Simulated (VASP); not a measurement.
# BaB6 (Fm-3m) in VASP: notebook, part 2 of 2

VASP 6.6.1. Earlier steps stand in the parts before.

## (3) Single point, PBE

This run uses another cell than the first one, of 10.11 Å³/atom.

The input, INCAR:

```
SYSTEM = BaB6
ALGO = Normal ; EDIFF = 1E-6
ENCUT = 500 ; GGA = PE
GGA_COMPAT = .False. ; ISIF = 2
ISMEAR = 0 ; LASPH = .True.
LCHARG = .False. ; LREAL = .False.
LWAVE = .False. ; NBANDS = 23
NELM = 120 ; PREC = Accurate
SIGMA = 0.1
```

The input, KPOINTS:

```
k-points
0
Gamma
  4 4 4
  0 0 0
```

The input, POSCAR:

```
BaB6
1.0
    0.0000000000      3.2828909000      3.2828909000
    3.2828909000      0.0000000000      3.2828909000
    3.2828909000      3.2828909000      0.0000000000
Ba B
1 6
Direct
    0.5000000000      0.5000000000      0.5000000000
    0.8531240200      0.1468759800      0.1468759800
    0.1468759800      0.8531240200      0.8531240200
    0.1468759800      0.8531240200      0.1468759800
    0.8531240200      0.1468759800      0.8531240200
    0.1468759800      0.1468759800      0.8531240200
    0.8531240200      0.8531240200      0.1468759800
```

Potentials or basis: VASP PAW PBE potentials, release 64 (Ba_sv, B).

On the command line:

```
$ cat potpaw_PBE.64/Ba_sv/POTCAR potpaw_PBE.64/B/POTCAR > POTCAR
$ mpirun -np 1 vasp_std > vasp.out
```

OUTCAR:

```text
SYSTEM = BaB6
   EDIFF = 1E-6
   ENCUT = 500
   GGA = PE
   ISIF = 2
   ISMEAR = 0
   LASPH = .True.
   LREAL = .False.
   NELM = 120
   PREC = Accurate

 ion  position               nearest neighbor table
   1  0.500  0.500  0.500-   2 2.32   3 2.32   4 2.32   5 2.32   6 2.32   7 2.32   2 3.42   6 3.42
                             5 3.42   6 3.42   2 3.42   4 3.42   4 3.42   6 3.42   3 3.42   6 3.42
   2  0.853  0.147  0.147-   4 1.36   5 1.36   6 1.36   7 1.36   3 1.93   1 2.32   1 3.42   1 3.42
                             1 3.42   1 3.42
   3  0.147  0.853  0.853-   4 1.36   5 1.36   6 1.36   7 1.36   2 1.93   1 2.32   1 3.42   1 3.42
                             1 3.42   1 3.42
   4  0.147  0.853  0.147-   2 1.36   3 1.36   6 1.36   7 1.36   5 1.93   1 2.32   1 3.42   1 3.42
                             1 3.42   1 3.42
   5  0.853  0.147  0.853-   2 1.36   3 1.36   6 1.36   7 1.36   4 1.93   1 2.32   1 3.42   1 3.42
                             1 3.42   1 3.42
   6  0.147  0.147  0.853-   2 1.36   3 1.36   4 1.36   5 1.36   7 1.93   1 2.32   1 3.42   1 3.42
                             1 3.42   1 3.42
   7  0.853  0.853  0.147-   2 1.36   3 1.36   4 1.36   5 1.36   6 1.93   1 2.32   1 3.42   1 3.42
                             1 3.42   1 3.42

  LATTYP: Found a face centered cubic cell.
 ALAT       =     6.5657818000

  Lattice vectors:

 A1 = (   0.0000000000,   3.2828909000,   3.2828909000)
 A2 = (   3.2828909000,   0.0000000000,   3.2828909000)
 A3 = (   3.2828909000,   3.2828909000,   0.0000000000)

Analysis of symmetry for initial positions (statically):
=====================================================================
 Subroutine PRICEL returns:
 Original cell was already a primitive cell.

 Routine SETGRP: Setting up the symmetry group for a
 face centered cubic supercell.

 Subroutine GETGRP returns: Found 48 space group operations
 (whereof 48 operations were pure point group operations)
 out of a pool of 48 trial point group operations.

The static configuration has the point symmetry O_h .

Analysis of symmetry for dynamics (positions and initial velocities):
[... 128 lines left out ...]
   LORBIT       =      0    0 simple, 1 ext, 2 COOP (PROOUT), +10 PAW based schemes
   GGA     = PE    functional components
   LHFCALC =     F    Hartree Fock is set to
   AEXX    =    0.0000 exact exchange contribution
   IVDW    =     0    specifies the selected vdW correction
   LEPSILON=     F    determine dielectric tensor
   LRPA    =     F    only Hartree local field effects (RPA)
 non-spin polarized calculation
 Gauss-broadening in eV      SIGMA  =   0.10
  energy-cutoff  :      500.00
  volume of cell :       70.76
 maximum number of plane-waves:      1812
 NGX is ok and might be reduce to    36
   NGX = 17   NGY = 17   NGZ = 17

 number of electron      28.0000000 magnetization

 Free energy of the ion-electron system (eV)
  ---------------------------------------------------
  ext. energy  EPLUGINS =         0.00000000
  ---------------------------------------------------
  free energy    TOTEN  =       -18.06172844 eV

  energy without entropy =      -18.05908181  energy(sigma->0) =      -18.06040512

 E-fermi :   5.3750     XC(G=0): -10.5423

 val. band max:        5.2583475047   @ k =  -0.2500   0.5000   0.2500
 cond. band min:       5.4766929375   @ k =   0.5000   0.0000   0.0000
 fundamental gap:      0.2183454328
 Fermi energy:         5.3750345688

 k-point     1 :       0.0000    0.0000    0.0000
  band No.  band energies     occupation
      1     -22.3918      2.00000
      2     -15.2875      2.00000
      3      -8.2573      2.00000
      4      -8.2573      2.00000
      5      -8.2573      2.00000
      6      -4.0747      2.00000
[... 197 lines left out ...]
     22      11.4730      0.00000
     23      11.4730      0.00000

------------------------ aborting loop because EDIFF is reached ----------------------------------------

  FORCE on cell =-STRESS in cart. coord.  units (eV):
  Direction    XX          YY          ZZ          XY          YZ          ZX
  --------------------------------------------------------------------------------------
  -------------------------------------------------------------------------------------
  Total       55.6109364     55.6109364     55.6109364     -0.0000000     -0.0000000      0.0000000
  in kB     1259.1325302   1259.1325302   1259.1325302     -0.0000000     -0.0000000      0.0000000
  external PRESSURE =    1259.1325302 kB  Pullay stress =       0.0000000 kB

 VOLUME and BASIS-vectors are now :
 -----------------------------------------------------------------------------
  energy-cutoff  :      500.00
  volume of cell :       70.76
      direct lattice vectors                 reciprocal lattice vectors
     0.000000000  3.282890900  3.282890900    -0.152304787  0.152304787  0.152304787
     3.282890900  0.000000000  3.282890900     0.152304787 -0.152304787  0.152304787
     3.282890900  3.282890900  0.000000000     0.152304787  0.152304787 -0.152304787

 POSITION                                       TOTAL-FORCE (eV/Angst)
 -----------------------------------------------------------------------------------
      3.28289      3.28289      3.28289         0.000000     -0.000000      0.000000
      0.96436      3.28289      3.28289        21.552592     -0.000000      0.000000
      5.60143      3.28289      3.28289       -21.552592     -0.000000      0.000000
      3.28289      0.96436      3.28289         0.000000     21.552592      0.000000
      3.28289      5.60143      3.28289         0.000000    -21.552592      0.000000
      3.28289      3.28289      0.96436         0.000000     -0.000000     21.552592
      3.28289      3.28289      5.60143         0.000000     -0.000000    -21.552592
 -----------------------------------------------------------------------------------
    total drift:                                0.000000      0.000000      0.000000

  FREE ENERGIE OF THE ION-ELECTRON SYSTEM (eV)
  ---------------------------------------------------
  free  energy   TOTEN  =       -18.0617284405 eV

  energy  without entropy=      -18.0590818078  energy(sigma->0) =      -18.06040512
```

stdout:

```text
POSCAR found type information on POSCAR BaB
 POSCAR found :  2 types and       7 ions
 scaLAPACK will be used
 LDA part: xc-table for (Slater+PW92), standard interpolation
 POSCAR, INCAR and KPOINTS ok, starting setup
 FFT: planning ... GRIDC
 FFT: planning ... GRID_SOFT
 FFT: planning ... GRID
 WAVECAR not read
 entering main loop
```

Run time: 17 s. Hardware: 1 thread of Intel Xeon (Emerald Rapids), shared host; peak memory 0.2 GiB.

Results:

| Item | Value |
| --- | --- |
| Free energy | -18.0617 eV |
| Pressure | 125.9 GPa |
| Largest force | 21.553 eV/Å |
| Band gap on the k mesh | 0.22 eV (least direct gap 1.26 eV) |

Forces in eV/Å, atoms in the order of the input:
```
Ba    0.000   0.000   0.000
B    21.553   0.000   0.000
B   -21.553   0.000   0.000
B     0.000  21.553   0.000
B     0.000 -21.553   0.000
B     0.000   0.000  21.553
B     0.000   0.000 -21.553
```

Levels at points of the mesh, in eV from the valence-band top:
```
           k point  band 11  band 12  band 13  band 14  band 15  band 16  band 17  band 18
(0.00, 0.00, 0.00)    -5.59    -5.59    -2.57    -2.57     4.45     4.45     4.45     4.87
(0.50, 0.00, 0.00)    -4.49    -3.05    -1.04    -1.04     0.22     1.95     1.95     2.87
(0.50, 0.50, 0.00)    -3.97    -3.97    -1.76    -0.32     2.99     3.86     3.86     4.20
```

Caveat: the cell stands under pressure; spin-orbit coupling is left out, which moves the levels of the heavy elements; forces of over 1 eV/Å act on the atoms, so gaps and moduli don't describe the material at rest.

The gap in the log of VASP goes by the Fermi energy; the results here count the filled bands.